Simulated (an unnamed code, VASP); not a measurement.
# Cross-check of H2C11 (armchair C ribbon N=11 H edges) between VASP and the unnamed code

Aim: how closely do two programs agree when they are given the same cell, functional and k mesh? Of the first pair: The structure shown is the start of the unnamed-code relaxation below; VASP solves that cell, so the two are compared at the walk's first step.

Main program and level: unnamed code; plane waves, with VASP 6.6.1 beside it; PBE.

## Step 1: Set-up

The cell holds 26 atoms: 22 C and 4 H. Its edges and angles: a = 21.151 Å, b = 7.000 Å, c = 4.260 Å, α = 90.0°, β = 90.0°, γ = 90.0°. Vacuum lies along a and b. The structure's axis is c.

## Step 2: unnamed code: relaxation, PBE

The unnamed code runs on its default PAW (the set named soft_2) files.

The two programs are compared at the cell with which this relaxation starts, whose forces are those of its first step.

File input.yaml:

```yaml
crystal:
  lattice:
    - [21.151, 0.0, 0.0]
    - [0.0, 7.0, 0.0]
    - [0.0, 0.0, 4.26]
  atoms:
    - { symbol: C, position: [0.209287844, 0.5, 0.0] }
    - { symbol: C, position: [0.325571336, 0.5, 0.0] }
    - { symbol: C, position: [0.441854828, 0.5, 0.0] }
    - { symbol: C, position: [0.558138321, 0.5, 0.0] }
    - { symbol: C, position: [0.674421813, 0.5, 0.0] }
    - { symbol: C, position: [0.790705305, 0.5, 0.0] }
    - { symbol: C, position: [0.209287844, 0.5, 0.333333333] }
    - { symbol: C, position: [0.325571336, 0.5, 0.333333333] }
    - { symbol: C, position: [0.441854828, 0.5, 0.333333333] }
    - { symbol: C, position: [0.558138321, 0.5, 0.333333333] }
    - { symbol: C, position: [0.674421813, 0.5, 0.333333333] }
    - { symbol: C, position: [0.790705305, 0.5, 0.333333333] }
    - { symbol: H, position: [0.16547681, 0.5, 0.458920188] }
    - { symbol: H, position: [0.83451634, 0.5, 0.458920188] }
    - { symbol: C, position: [0.26742959, 0.5, 0.5] }
    - { symbol: C, position: [0.383713082, 0.5, 0.5] }
    - { symbol: C, position: [0.499996575, 0.5, 0.5] }
    - { symbol: C, position: [0.616280067, 0.5, 0.5] }
    - { symbol: C, position: [0.732563559, 0.5, 0.5] }
    - { symbol: C, position: [0.26742959, 0.5, 0.833333333] }
    - { symbol: C, position: [0.383713082, 0.5, 0.833333333] }
    - { symbol: C, position: [0.499996575, 0.5, 0.833333333] }
    - { symbol: C, position: [0.616280067, 0.5, 0.833333333] }
    - { symbol: C, position: [0.732563559, 0.5, 0.833333333] }
    - { symbol: H, position: [0.16547681, 0.5, 0.874413146] }
    - { symbol: H, position: [0.83451634, 0.5, 0.874413146] }
kpoints:
  mp_grid: { grid: [1, 1, 19] }
scf:
  occupations: { method: fermi_dirac, width: 0.05 }
hamiltonian:
  xc: pbe
relax:
  cell: { fix: [a, b, alpha, beta, gamma] }
  max_steps: 60
```

The run is started by

```console
$ dft run input.yaml --threads 8 --pin off --max-ram 16384MiB --backend cpu --events-out ev --progress --plain --runs-dir out
```

Numbers of over 12 decimals in the logs are rounded to 6 here.

Output:

```text
Engine: dft, aarch64-unknown-linux-gnu
Pseudopotentials: kind: paw
Pseudopotential: C, paw, valence charge 4, recommended cutoff 420 eV (normal), C.paw
Pseudopotential: H, paw, valence charge 1, recommended cutoff 420 eV (normal), H.paw
Functional definition: PBE
  parameter kappa = 0.804
  parameter beta = 0.066725
  exchange = pbe_x(kappa = kappa, mu = beta*pi^2/3)
  correlation = pbe_c(beta = beta)
Crystal: 26 atoms, lattice volume = 630.723 Å³
Basis set: ecut = 420 eV, 12319 PW (Γ), exchange–correlation on 288×96×60 points (8 copies of the dense FFT grid, shifted against one another)
Bands: 72, of which v1, the nominal top of the filled ones, is band 46 counted from 1 (45 counted from 0)
Symmetry: 8 space group operations
Space group: Pmmm (ITA 47), of the structure as read, at distance tolerance 8.6e-5 Å
k-points: 10 of 19
Non-local potential: C, projectors of the file, l = 0: 2, l = 1: 2, l = 2: 1
Non-local potential: H, projectors of the file, l = 0: 2, l = 1: 1
PAW form: soft (Blöchl's): semilocal exchange-correlation on the pseudo side does not see the compensation charge
PAW one-centre angular grid: C, 110 points (default); XC on 64 Gauss nodes
PAW one-centre angular grid: H, 110 points (default); XC on 64 Gauss nodes
Initial density: superposition of atomic densities (neutral atoms: chi_scale 0, normalization atom), corrected by the library's trained network
Initial wavefunctions: pseudopotential atomic-orbital guess
Functional: x = pbe(κ = 0.804, μ = 0.219515), c = pbe(β = 0.066725)
SCF iter   1: F=—  HF=-5583.717173 eV  |F-HF|=—  |Δ(HF+E_count)|=         —  Δρ=2.54e-3  dr2=1.37e-1  ethr=1.77e-3  ⟨swp⟩=9.8  Hψ=4238  notcnv=0  defer=136
preconditioner: auto → LDOS  [insulator: Δε(μ)=0.172 eV  Ē_g=14.355 eV  σ=0.050 eV  W_gap=0.70  n_scr=90 (ndim 8)  ℏωp=14.2 eV  f_vac=0.599  D(μ)=0.55/eV (n_scr^D=2)  ε∞_Penn≈2.0  β→1.0]
SCF iter   2: F=—  HF=-5583.742272 eV  |F-HF|=—  |Δ(HF+E_count)|=   2.51e-2  Δρ=2.91e-3  dr2=2.39e-1  ethr=1.49e-4  ⟨swp⟩=3.4  Hψ=1482  notcnv=0  defer=183
SCF iter   3: F=—  HF=-5583.694463 eV  |F-HF|=—  |Δ(HF+E_count)|=   4.78e-2  Δρ=1.19e-3  dr2=2.16e-2  ethr=1.49e-4  ⟨swp⟩=2.9  Hψ=958  notcnv=0  defer=183
SCF iter   4: F=—  HF=-5583.689059 eV  |F-HF|=—  |Δ(HF+E_count)|=   5.40e-3  Δρ=3.16e-4  dr2=1.24e-3  ethr=2.35e-5  ⟨swp⟩=2.0  Hψ=1106  notcnv=0  defer=190
SCF iter   5: F=—  HF=-5583.688837 eV  |F-HF|=—  |Δ(HF+E_count)|=   2.22e-4  Δρ=7.22e-5  dr2=4.38e-5  ethr=1.35e-6  ⟨swp⟩=2.0  Hψ=975  notcnv=0  defer=190
SCF iter   6: F=—  HF=-5583.689160 eV  |F-HF|=—  |Δ(HF+E_count)|=   3.23e-4  Δρ=2.78e-5  dr2=7.31e-6  ethr=4.76e-8  ⟨swp⟩=2.0  Hψ=1042  notcnv=0  defer=190
SCF iter   7: F=—  HF=-5583.689167 eV  |F-HF|=—  |Δ(HF+E_count)|=   6.70e-6  Δρ=8.54e-6  dr2=2.42e-7  ethr=7.95e-9  ⟨swp⟩=2.0  Hψ=908  notcnv=0  defer=186
SCF iter   8: F=-5583.689168 eV  HF=-5583.689168 eV  |F-HF|=1.59e-8  |Δ(HF+E_count)|=   9.45e-7  Δρ=2.73e-6  dr2=2.80e-8  ethr=1.09e-10  ⟨swp⟩=4.6  Hψ=2152  notcnv=0
SCF 1 converged in 8 iterations: F = -5583.689168 eV  dr2 = 2.80e-8
  greatest PAW one-centre occupation: 0.674 electrons in one spin orbital (limit 2), on the C atom at site 10 (counted from 0), in its partial waves of l = 0
relax step   1: F+E_penalty+E_count = -5583.68916775 eV  Δ(F+E_penalty+E_count) = +0.000e0 eV  max|allowed force component| = 2.412e0 eV/Å  Δτ_max = 0.0000 Å  P = +0.637 GPa  Ω = 630.723 Å³  fix = [a, b, alpha, beta, gamma]  reactions: a +0.760, b +0.110 GPa  (8 SCF iters, dr2 threshold 1.00e-7 eV, accepted)
[...]
relax step   6: F+E_penalty+E_count = -5583.90250110 eV  Δ(F+E_penalty+E_count) = -2.884e-5 eV  max|allowed force component| = 6.964e-4 eV/Å  Δτ_max = 0.0008 Å  P = +0.035 GPa  Ω = 635.056 Å³  energy of the carried Pulay correction = -4.870e-3 eV  fix = [a, b, alpha, beta, gamma]  reactions: a +0.004, b +0.101 GPa  (6 SCF iters, accepted)
[...]
relax step   7: F+E_penalty+E_count = -5583.90708172 eV  Δ(F+E_penalty+E_count) = -4.581e-3 eV  max|allowed force component| = 6.225e-4 eV/Å  Δτ_max = 0.0000 Å  P = +0.045 GPa  Ω = 635.056 Å³  fix = [a, b, alpha, beta, gamma]  reactions: a +0.001, b +0.124 GPa  stress off target by 9.27e-3 GPa on what of the cell is left free  SCF on the basis re-selected at this cell (its energy is not comparable with the rows above)  (6 SCF iters)
basis re-selected at this cell: Δ(F+E_penalty+E_count) = -4.581e-3 eV, ΔP = +0.010 GPa vs the last step (what re-selecting the basis moved, of the pressure what is left beyond the Pulay correction that the steps carried, after the strain that the cell walked since its last selection, with what the two solves' SCF thresholds leave and, on support functions, any second-order correction that the steps lacked; it is no m [...]
SCF converged after 6 iterations
Free energy (F): -5583.907082 eV
Harris-Foulkes:  -5583.907082 eV  (|F-HF|=1.44e-10)
Internal energy: -5583.902788 eV  (E = F + TS)
E sigma→0 (E₀):  -5583.904935 eV
Entropy (-TS):   -0.004294 eV (-0.165 meV/atom)
Fermi energy:    -0.454759 eV
--- Per-component energies (eV) ---
  E_band       = -865.768043
  E_kinetic    = 2050.308404
  E_local      = -19683.833721  (includes V_loc(G=0)·N_el)
  E_nonlocal   = 607.529499
  E_hartree    = 8831.683209
  E_xc         = -1090.000387
  E_vxc        = -1350.863180  (∫ρ·V_xc dr)
  E_paw        = -2187.672524  (= ΣΔE_a)
  E_vpaw       = -152.269771  (= ΣTr[D̂ρ^β])
  E_aug_tail   = -0.005429  (compensation charges beyond the density's cutoff)
  E_ewald      = 5888.088161
  E_smearing   = -0.004294  (= −TS)
  E_closure    = 0.000000  (closes the sum)
  Σ components = -5583.907082   (vs F -5583.907082, Δ=0.00e0)
--- Forces (eV/Å), atoms counted from 1 ---
  atom   1  C     -0.00059852     0.00000000    -0.00024755
  atom   2  C      0.00062251     0.00000000    -0.00044766
  atom   3  C      0.00037897    -0.00000000    -0.00030324
  atom   4  C     -0.00037897    -0.00000000    -0.00030324
  atom   5  C     -0.00062251     0.00000000    -0.00044766
  atom   6  C      0.00059852     0.00000000    -0.00024755
  atom   7  C     -0.00059852    -0.00000000     0.00024755
  atom   8  C      0.00062251    -0.00000000     0.00044766
  atom   9  C      0.00037897     0.00000000     0.00030324
  atom  10  C     -0.00037897     0.00000000     0.00030324
  atom  11  C     -0.00062251    -0.00000000     0.00044766
  atom  12  C      0.00059852    -0.00000000     0.00024755
  atom  13  H      0.00007061     0.00000000    -0.00018894
  atom  14  H     -0.00007061     0.00000000    -0.00018894
  atom  15  C     -0.00005956    -0.00000000     0.00022659
  atom  16  C     -0.00011180    -0.00000000    -0.00017688
  atom  17  C     -0.00000000    -0.00000000    -0.00026708
  atom  18  C      0.00011180    -0.00000000    -0.00017688
  atom  19  C      0.00005956    -0.00000000     0.00022659
  atom  20  C     -0.00005956     0.00000000    -0.00022659
  atom  21  C     -0.00011180     0.00000000     0.00017688
  atom  22  C      0.00000000     0.00000000     0.00026708
  atom  23  C      0.00011180     0.00000000     0.00017688
  atom  24  C      0.00005956     0.00000000    -0.00022659
  atom  25  H      0.00007061    -0.00000000     0.00018894
  atom  26  H     -0.00007061    -0.00000000     0.00018894
  max |Σ_I F_I| component: 1.90e-19 eV/Å
--- Stress (GPa, compression-positive) ---
        0.001277      -0.000000      -0.000000
       -0.000000       0.123663       0.000000
       -0.000000       0.000000       0.009268
  P = ⅓ Tr σ = 0.0447 GPa (0.447 kbar)
--- Relaxed structure (6 steps of the walk, 5 accepted, 1 SCFs on fresh bases) ---
  F+E_penalty+E_count = -5583.90708172 eV   max|allowed force component| = 6.225e-4 eV/Å   (the final SCF, on the basis selected at the relaxed cell)
  cell:  # Å, volume = 635.0562 Å³
    - [21.151, 0.0, 0.0]
    - [0.0, 7.0, 0.0]
    - [0.0, 0.0, 4.289268]
  atoms:
    - { symbol: C, position: [0.209833, 0.500000, 0.00700395] }
    - { symbol: C, position: [0.325011, 0.500000, -0.000138129] }
    - { symbol: C, position: [0.441731, 0.500000, 9.913712179304751e-5] }
    - { symbol: C, position: [0.558269, 0.500000, 9.913712179304753e-5] }
    - { symbol: C, position: [0.674989, 0.500000, -0.000138129] }
    - { symbol: C, position: [0.790167, 0.500000, 0.00700395] }
    - { symbol: C, position: [0.209833, 0.500000, 0.326329] }
    - { symbol: C, position: [0.325011, 0.500000, 0.333471] }
    - { symbol: C, position: [0.441731, 0.500000, 0.333234] }
    - { symbol: C, position: [0.558269, 0.500000, 0.333234] }
    - { symbol: C, position: [0.674989, 0.500000, 0.333471] }
    - { symbol: C, position: [0.790167, 0.500000, 0.326329] }
    - { symbol: H, position: [0.164555, 0.500000, 0.446405] }
    - { symbol: H, position: [0.835445, 0.500000, 0.446405] }
    - { symbol: C, position: [0.266815, 0.500000, 0.499120] }
    - { symbol: C, position: [0.383504, 0.500000, 0.500676] }
    - { symbol: C, position: [0.5, 0.500000, 0.500046] }
    - { symbol: C, position: [0.616496, 0.500000, 0.500676] }
    - { symbol: C, position: [0.733185, 0.500000, 0.499120] }
    - { symbol: C, position: [0.266815, 0.500000, 0.834213] }
    - { symbol: C, position: [0.383504, 0.500000, 0.832658] }
    - { symbol: C, position: [0.5, 0.500000, 0.833288] }
    - { symbol: C, position: [0.616496, 0.500000, 0.832658] }
    - { symbol: C, position: [0.733185, 0.500000, 0.834213] }
    - { symbol: H, position: [0.164555, 0.500000, 0.886928] }
    - { symbol: H, position: [0.835445, 0.500000, 0.886928] }
```

Wall time 24 s (8 threads of Arm Neoverse V2, shared host); peak memory 2.3 GiB.

[end of part 1 of 3]

[Lines on the potential files, build, host, timing and source positions are cut from VASP's logs without a mark.]

[Logs are printed without paths, hosts, clocks, repeated set-up lines and the standing remarks that a program may print on its own settings, such as how far it seeks lower states.]

[Hosts, paths, dates, database ids (printed as entryN), source tags and the programs' standing remarks are cut or masked in the printed files.]

[VASP runs that did not converge can be left out without a line of their own.]
